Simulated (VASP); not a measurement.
# B2Pt3 (R-3m) in VASP: single point with PBE

Aim: the single point of B2Pt3 with PBE.

Everything below comes from runs of VASP 6.6.1. Logs are shortened: lines on timing, memory, paths and dates and some standing lists are left out, and cuts for length are marked.

## 1. The cell of the first run

The structure is trigonal, space group R-3m (No. 166). Conventional cell: a = 3.702 Å, b = 3.702 Å, c = 18.698 Å, α = 90.00°, β = 90.00°, γ = 120.00°. B (site symmetry 3m) has 4 Pt at 1.98 to 2.17 Å and 3 B at 2.26 Å within 2.6 Å. Within 2.7 Å of Pt (site symmetry 3m) lie 1 B at 1.98 Å and 3 Pt at 2.63 Å. Pt (site symmetry -3m) has 6 B at 2.17 Å within 2.9 Å.

The cell was generated, and may not be a known phase.

## 2. Single point, PBE

Contents of INCAR:

```
SYSTEM = B2Pt3
  PREC = Accurate
  ENCUT = 500
  EDIFF = 1E-6
  ISMEAR = 0
  SIGMA = 0.2
  LREAL = .False.
  LASPH = .True.
  NELM = 120
  ALGO = Normal
  ISIF = 2
  LWAVE = .False.
  LCHARG = .True.
  GGA = PE
  LELF = .True.
  LVHAR = .True.
  NBANDS = 26
  GGA_COMPAT = .False.
```

Contents of KPOINTS:

```
regular mesh
0
Gamma
  5 5 5
  0 0 0
```

Contents of POSCAR:

```
B2Pt3
1.0
    1.8510407800      1.0686988926      6.2327552337
   -1.8510407800      1.0686988926      6.2327552337
    0.0000000000     -2.1373977853      6.2327552337
B Pt
2 3
Direct
    0.8133529901      0.8133529901      0.8133529901
    0.1866470099      0.1866470099      0.1866470099
    0.7076378551      0.7076378551      0.7076378551
    0.2923621449      0.2923621449      0.2923621449
    0.5000000000      0.5000000000      0.5000000000
```

Potentials or basis: VASP PAW PBE potentials, release 64 (B, Pt).

On the command line:

```console
> cat potpaw_PBE.64/B/POTCAR potpaw_PBE.64/Pt/POTCAR > POTCAR
> mpirun -np 1 vasp_std > vasp.out
```

OUTCAR:

```text
SYSTEM = B2Pt3
   PREC = Accurate
   ENCUT = 500
   EDIFF = 1E-6
   ISMEAR = 0
   LREAL = .False.
   LASPH = .True.
   NELM = 120
   ISIF = 2
   GGA = PE

 ion  position               nearest neighbor table
   1  0.813  0.813  0.813-   3 1.98   5 2.17   5 2.17   5 2.17
   2  0.187  0.187  0.187-   4 1.98   5 2.17   5 2.17   5 2.17
   3  0.708  0.708  0.708-   1 1.98   4 2.63   4 2.63   4 2.63   5 3.18   5 3.18   5 3.18
   4  0.292  0.292  0.292-   2 1.98   3 2.63   3 2.63   3 2.63   5 3.18   5 3.18   5 3.18
   5  0.500  0.500  0.500-   2 2.17   2 2.17   1 2.17   1 2.17   2 2.17   1 2.17   4 3.18   3 3.18
                             4 3.18   3 3.18   4 3.18   3 3.18

  LATTYP: Found a trigonal (rhomboedric) cell.
 ALAT       =     6.5890596518
 COS(alpha) =     0.8421607202

  Lattice vectors:

 A1 = (   1.8510407800,   1.0686988926,   6.2327552337)
 A2 = (  -1.8510407800,   1.0686988926,   6.2327552337)
 A3 = (   0.0000000000,  -2.1373977853,   6.2327552337)

Analysis of symmetry for initial positions (statically):
=====================================================================
 Subroutine PRICEL returns:
 Original cell was already a primitive cell.

 Routine SETGRP: Setting up the symmetry group for a
 trigonal (rhombohedral) supercell.

 Subroutine GETGRP returns: Found 12 space group operations
 (whereof 12 operations were pure point group operations)
 out of a pool of 12 trial point group operations.

The static configuration has the point symmetry D_3d.

Analysis of symmetry for dynamics (positions and initial velocities):
=====================================================================
 Subroutine PRICEL returns:
 Original cell was already a primitive cell.

 Routine SETGRP: Setting up the symmetry group for a
 trigonal (rhombohedral) supercell.

 Subroutine GETGRP returns: Found 12 space group operations
 (whereof 12 operations were pure point group operations)
 out of a pool of 12 trial point group operations.

The dynamic configuration has the point symmetry D_3d.

 Subroutine INISYM returns: Found 12 space group operations
 (whereof 12 operations are pure point group operations),
 and found     1 'primitive' translations

----------------------------------------------------------------------------------------

                                     Primitive cell

  volume of cell :      73.9780

  direct lattice vectors                    reciprocal lattice vectors
     1.851040780  1.068698893  6.232755234     0.270118306  0.155952877  0.053480896
    -1.851040780  1.068698893  6.232755234    -0.270118306  0.155952877  0.053480896
     0.000000000 -2.137397785  6.232755234     0.000000000 -0.311905753  0.053480896

  length of vectors
     6.589059652  6.589059652  6.589059652     0.316457588  0.316457588  0.316457588

  position of ions in fractional coordinates (direct lattice)
     0.813352990  0.813352990  0.813352990
     0.186647010  0.186647010  0.186647010
     0.707637855  0.707637855  0.707637855
     0.292362145  0.292362145  0.292362145
     0.500000000  0.500000000  0.500000000

  ion indices of the primitive-cell ions
   primitive index   ion index
                 1           1
                 2           2
                 3           3
                 4           4
                 5           5

----------------------------------------------------------------------------------------

 KPOINTS: regular mesh

Automatic generation of k-mesh.
 Grid dimensions read from file:
 generate k-points for:    5    5    5

 Generating k-lattice:

  Cartesian coordinates                     Fractional coordinates (reciprocal lattice)
     0.054023661  0.031190575  0.010696179     0.200000000  0.000000000  0.000000000
    -0.054023661  0.031190575  0.010696179     0.000000000  0.200000000  0.000000000
     0.000000000 -0.062381151  0.010696179     0.000000000  0.000000000  0.200000000

  Length of vectors
     0.063291518  0.063291518  0.063291518

  Shift w.r.t. Gamma in fractional coordinates (k-lattice)
     0.000000000  0.000000000  0.000000000

 Subroutine IBZKPT returns following result:
 ===========================================

 Found     19 irreducible k-points:

 Following reciprocal coordinates:
            Coordinates               Weight
  0.000000  0.000000  0.000000      1.000000
  0.200000  0.000000  0.000000      6.000000
  0.400000  0.000000  0.000000      6.000000
  0.200000  0.200000  0.000000      6.000000
  0.400000  0.200000 -0.000000     12.000000
 -0.400000  0.200000 -0.000000     12.000000
[... 11 lines left out ...]
  0.400000  0.400000  0.400000      2.000000
 -0.400000  0.400000  0.400000      6.000000
   k-points           NKPTS =     19   k-points in BZ     NKDIM =     19   number of bands    NBANDS=     26
   number of dos      NEDOS =    301   number of ions     NIONS =      5
   total plane-waves  NPLWV = 110592
   dimension x,y,z NGX =    48 NGY =   48 NGZ =   48
   dimension x,y,z NGXF=    96 NGYF=   96 NGZF=   96
   ions per type =               2   3
   NGX,Y,Z   is equivalent  to a cutoff of  12.11, 12.11, 12.11 a.u.
   NGXF,Y,Z  is equivalent  to a cutoff of  24.22, 24.22, 24.22 a.u.
 SYSTEM =  B2Pt3
   PREC   = accura    normal or accurate (medium, high low for compatibility)
   ISTART =      0    job   : 0-new  1-cont  2-samecut
   ICHARG =      2    charge: 1-file 2-atom 10-const
   ISPIN  =      1    spin polarized calculation?
   LNONCOLLINEAR =      F non collinear calculations
   LSORBIT =      F    spin-orbit coupling
   LASPH  =      T    aspherical Exc in radial PAW
   ENCUT  =  500.0 eV  36.75 Ry    6.06 a.u.  12.01 12.01 12.01*2*pi/ulx,y,z
   NELM   =    120;   NELMIN=  2; NELMDL= -5     # of ELM steps
   EDIFF  = 0.1E-05   stopping-criterion for ELM
   LREAL  =      F    real-space projection
   EDIFFG = 0.1E-04   stopping-criterion for IOM
   NSW    =      0    number of steps for IOM
   IBRION =     -1    ionic relax: 0-MD 1-quasi-New 2-CG
   NFREE  =      0    steps in history (QN), initial steepest desc. (CG)
   ISIF   =      2    stress and relaxation
   ISYM   =      2    0-nonsym 1-usesym 2-fastsym
   POTIM  = 0.5000    time-step for ionic-motion
   TEBEG  =    0.0;   TEEND  =   0.0 temperature during run
   PSTRESS=    0.0 pullay stress
   NELECT =      36.0000    total number of electrons
   NUPDOWN=      -1.0000    fix difference up-down
   EMIN   =  10.00;   EMAX   =-10.00  energy-range for DOS
   EFERMI =   0.00;   METHOD = LEGACY
   ISMEAR =     0;   SIGMA  =   0.20  broadening in eV -4-tet -1-fermi 0-gaus
   EFERMI_NEDOS =   21; number of points for ismear=-14 and -15
   IALGO  =     38    algorithm
   IMIX   =      4    mixing-type and parameters
     AMIX     =   0.40;   BMIX     =  1.00
     AMIX_MAG =   1.60;   BMIX_MAG =  1.00
  volume/ion in A,a.u.               =      14.80        99.85
  Fermi-wavevector in a.u.,A,eV,Ry     =   1.287680  2.433363 22.560106  1.658121
  Thomas-Fermi vector in A             =   2.419680
   LORBIT       =      0    0 simple, 1 ext, 2 COOP (PROOUT), +10 PAW based schemes
   GGA     = PE    functional components
   LHFCALC =     F    Hartree Fock is set to
   AEXX    =    0.0000 exact exchange contribution
   IVDW    =     0    specifies the selected vdW correction
   LEPSILON=     F    determine dielectric tensor
   LRPA    =     F    only Hartree local field effects (RPA)
 non-spin polarized calculation
 Gauss-broadening in eV      SIGMA  =   0.20
  energy-cutoff  :      500.00
  volume of cell :       73.98
 maximum number of plane-waves:      1895
   NGX = 25   NGY = 25   NGZ = 25

 number of electron      35.9999999 magnetization

 Free energy of the ion-electron system (eV)
  ---------------------------------------------------
  ext. energy  EPLUGINS =         0.00000000
  ---------------------------------------------------
  free energy    TOTEN  =       -29.93110984 eV

  energy without entropy =      -29.86786489  energy(sigma->0) =      -29.89948737

 E-fermi :   7.2545     XC(G=0): -11.6739

 val. band max:        7.1781499865   @ k =  -0.4000  -0.4000   0.2000
 cond. band min:       7.2552247895   @ k =   0.4000   0.2000  -0.0000
 fundamental gap:      0.0770748031
 Fermi energy:         7.2544898579

 k-point     1 :       0.0000    0.0000    0.0000
  band No.  band energies     occupation
      1      -4.9476      2.00000
      2      -0.0464      2.00000
      3      -0.0464      2.00000
      4       0.9115      2.00000
      5       0.9350      2.00000
      6       3.0405      2.00000
[... 18 lines left out ...]
     25      16.7771      0.00000
     26      17.2519      0.00000

 k-point     2 :       0.2000    0.0000    0.0000
  band No.  band energies     occupation
      1      -4.3515      2.00000
      2      -0.5838      2.00000
      3       0.4585      2.00000
      4       0.8713      2.00000
      5       1.6083      2.00000
      6       2.9832      2.00000
[... 18 lines left out ...]
     25      15.1415      0.00000
     26      16.8846      0.00000

 k-point     3 :       0.4000    0.0000    0.0000
  band No.  band energies     occupation
      1      -2.8848      2.00000
      2      -1.2505      2.00000
      3       0.5884      2.00000
      4       1.7231      2.00000
      5       2.4227      2.00000
      6       2.7959      2.00000
[... 18 lines left out ...]
     25      14.0503      0.00000
     26      16.6642      0.00000

 k-point     4 :       0.2000    0.2000    0.0000
  band No.  band energies     occupation
      1      -4.3403      2.00000
      2      -0.6188      2.00000
      3       0.4515      2.00000
      4       0.9129      2.00000
      5       1.6315      2.00000
      6       2.8415      2.00000
[... 18 lines left out ...]
     25      15.0738      0.00000
     26      16.9544      0.00000
[... 351 lines left out ...]
      1      -2.8359      2.00000
      2      -1.3403      2.00000
      3       0.7368      2.00000
      4       1.7926      2.00000
      5       2.1044      2.00000
      6       2.7330      2.00000
[... 18 lines left out ...]
     25      14.6212      0.00000
     26      15.0014      0.00000

 k-point    18 :       0.4000    0.4000    0.4000
  band No.  band energies     occupation
      1      -4.8479      2.00000
      2      -0.2891      2.00000
      3      -0.0091      2.00000
      4      -0.0091      2.00000
      5       2.2851      2.00000
      6       2.7443      2.00000
[... 18 lines left out ...]
     25      16.3115      0.00000
     26      16.8141      0.00000

 k-point    19 :      -0.4000    0.4000    0.4000
  band No.  band energies     occupation
      1      -4.2592      2.00000
      2      -0.7626      2.00000
      3       0.4296      2.00000
      4       0.5018      2.00000
      5       2.2811      2.00000
      6       2.9068      2.00000
[... 18 lines left out ...]
     25      14.8383      0.00000
     26      15.6552      0.00000

------------------------ aborting loop because EDIFF is reached ----------------------------------------

  FORCE on cell =-STRESS in cart. coord.  units (eV):
  Direction    XX          YY          ZZ          XY          YZ          ZX
  --------------------------------------------------------------------------------------
  -------------------------------------------------------------------------------------
  Total       -0.0722355     -0.0722355      0.2999530      0.0000000     -0.0000000     -0.0000000
  in kB       -1.5644378     -1.5644378      6.4962256      0.0000000     -0.0000000     -0.0000000
  external PRESSURE =       1.1224500 kB  Pullay stress =       0.0000000 kB

 VOLUME and BASIS-vectors are now :
 -----------------------------------------------------------------------------
  energy-cutoff  :      500.00
  volume of cell :       73.98
      direct lattice vectors                 reciprocal lattice vectors
     1.851040780  1.068698893  6.232755234     0.270118306  0.155952877  0.053480896
    -1.851040780  1.068698893  6.232755234    -0.270118306  0.155952877  0.053480896
     0.000000000 -2.137397785  6.232755234     0.000000000 -0.311905753  0.053480896

 POSITION                                       TOTAL-FORCE (eV/Angst)
 -----------------------------------------------------------------------------------
      0.00000     -0.00000     15.20829         0.000000     -0.000000      0.081149
      0.00000     -0.00000      3.48998         0.000000      0.000000     -0.081149
      0.00000     -0.00000     13.23160         0.000000      0.000000     -0.110935
      0.00000     -0.00000      5.46667         0.000000     -0.000000      0.110935
      0.00000     -0.00000      9.34913         0.000000     -0.000000      0.000000
 -----------------------------------------------------------------------------------
    total drift:                                0.000000     -0.000000      0.000000

  FREE ENERGIE OF THE ION-ELECTRON SYSTEM (eV)
  ---------------------------------------------------
  free  energy   TOTEN  =       -29.9311098390 eV

  energy  without entropy=      -29.8678648933  energy(sigma->0) =      -29.89948737
```

It used 90 s of CPU time on 1 thread of Intel Xeon 8481C, on a shared host.

Results:

```
Free energy            : -29.9311 eV
Pressure               : 0.1 GPa
Largest force          : 0.111 eV/Å
Band gap on the k mesh : zero (bands 18 and 19 overlap by 0.90 eV)
```

Forces on the atoms (eV/Å):
```
B    0.000  0.000  0.081
B    0.000  0.000 -0.081
Pt   0.000  0.000 -0.111
Pt   0.000  0.000  0.111
Pt   0.000  0.000  0.000
```

Levels at points of the mesh, in eV from the Fermi level:
```
           k point  band 14  band 15  band 16  band 17  band 18  band 19  band 20  band 21  band 22  band 23
(0.00, 0.00, 0.00)    -1.51    -1.01    -1.01    -0.65    -0.65     1.65     3.43     3.43     5.63     5.63
```

Caveat: the k points lie up to 0.40 Å⁻¹ apart, too coarse for converged energies and pressures of a metal; spin-orbit coupling is left out, which moves the levels of the heavy elements.

The gap in the log of VASP goes by the Fermi energy; the results here count the filled bands.